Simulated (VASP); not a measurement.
Crystal: HfTeSe.

```
CELL_PARAMETERS angstrom
4.78660 0.00000 0.00000
-2.39330 4.14532 0.00000
0.00000 0.00000 4.11064
ATOMIC_POSITIONS crystal
Hf 0.66667 0.33333 0.00000
Te 0.00000 0.00000 0.50000
Se 0.33333 0.66667 0.50000
```

The cell was built by a generator and needn't be a form met in nature.

```yaml
Program: VASP 6.6.1
Task: relaxation of cell and atoms
Functional: PBE
Potentials_or_basis: VASP PAW PBE potentials, release 64 (Hf_pv, Te, Se)
Cutoff: 520 eV
k_mesh: 4 × 4 × 4
Occupations: gaussian, width 0.15 eV
Spin: no spin polarisation
```

At the start: pressure -4.5 GPa; volume 27.19 Å³/atom.

**Question.** Where does the relaxation end?

**Answer.** Over 10 steps the energy falls by 482.4 meV/atom and the volume is 23.05 Å³/atom (-15.2 %); space group P-6m2 (No. 187, to 0.05 Å).

The path:
```csv
step,energy change (eV),largest force (eV/Å),pressure (GPa),volume (Å³)
1,0.0000,0.0000,-4.45,81.56
2,-1.0636,0.0000,-1.60,72.40
3,-1.3450,0.0000,1.84,67.96
4,-0.7647,0.0000,19.39,58.76
5,-1.3984,0.0000,4.35,65.92
6,-1.3660,0.0000,-1.47,70.82
7,-1.4360,0.0000,1.81,67.63
8,-1.4362,0.0000,1.63,67.87
9,-1.4391,0.0000,-1.35,70.32
10,-1.4472,0.0000,-0.23,69.16
```

Final structure:
```cif
data_structure
_symmetry_space_group_name_H-M 'P 1'
_symmetry_Int_Tables_number 1
_cell_length_a 4.9854
_cell_length_b 4.9854
_cell_length_c 3.2130
_cell_angle_alpha 90.000
_cell_angle_beta 90.000
_cell_angle_gamma 120.000
_cell_volume 69.16
loop_
_atom_site_label
_atom_site_type_symbol
_atom_site_fract_x
_atom_site_fract_y
_atom_site_fract_z
_atom_site_occupancy
Hf1 Hf 0.66667 0.33333 0.00000 1
Te1 Te 0.00000 0.00000 0.50000 1
Se1 Se 0.33333 0.66667 0.50000 1
```

Caveat: the k mesh is coarse (spacing up to 0.38 Å⁻¹), so the values aren't converged; the volume moved by over 15 % at a fixed basis, so the end points are rough.

The PBE cell relaxation behind this (3 atoms in its input) took 24 s (wall time) on 2 MPI ranks of AMD EPYC 9R45 (Zen 5). Launch command: `mpirun -np 2 vasp_std > vasp.out`. The host was shared with other jobs.
